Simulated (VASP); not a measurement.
VASP runs on AgI (zinc blende) share one base input (PBE GGA, plane waves, VASP's PBE PAW potentials (set 64)) and change the settings named in each case.

### INCAR
```
EDIFF=1E-6   # SCF stop (eV)
ISMEAR=0
LASPH=.TRUE.
LREAL=.FALSE.   # projection in real space or not
PREC=Accurate
ENCUT=400   # plane-wave cut-off (eV)
SIGMA=0.05   # width (eV)
LCHARG=.FALSE.
SYSTEM=AgI
ISIF=2   # forces and stress, cell fixed
NELM=100
ALGO=Normal
LMAXMIX=4   # l cut-off of mixed one-centre charges
GGA=PE   # PBE
LWAVE=.FALSE.
```

### KPOINTS
```
Regular mesh
0
Gamma
 6 6 6
```

**POSCAR**
```
AgI
1
    0.0000000000     3.2500000000     3.2500000000
    3.2500000000     0.0000000000     3.2500000000
    3.2500000000     3.2500000000     0.0000000000
Ag I
1 1
Direct
  0.0000000000   0.0000000000   0.0000000000
  0.2500000000   0.2500000000   0.2500000000
```

POTCAR, in this order: Ag I (PBE.64 set). Program: vasp_std.

```csv
change,E (eV/atom),P (GPa),gap on the mesh (eV),plane waves
base run,-2.3850,1.62,1.34,1272
ENCUT = 175,-2.1357,-34.69,1.44,370
ENCUT = 275,-2.3881,1.72,1.33,725
ENCUT = 350,-2.3850,1.47,1.34,1034
ENCUT = 375,-2.3847,1.53,1.34,1158
ENCUT = 450,-2.3852,1.74,1.34,1524
ENCUT = 725,-2.3852,1.75,1.34,3071
ENCUT = 775,-2.3852,1.74,1.34,3386
```
  The rows at low cut-off carry a Pulay error in the pressure.

The compound is AgI in the zinc blende structure, whereas wurtzite is the usual form. The cell was not relaxed at this level.
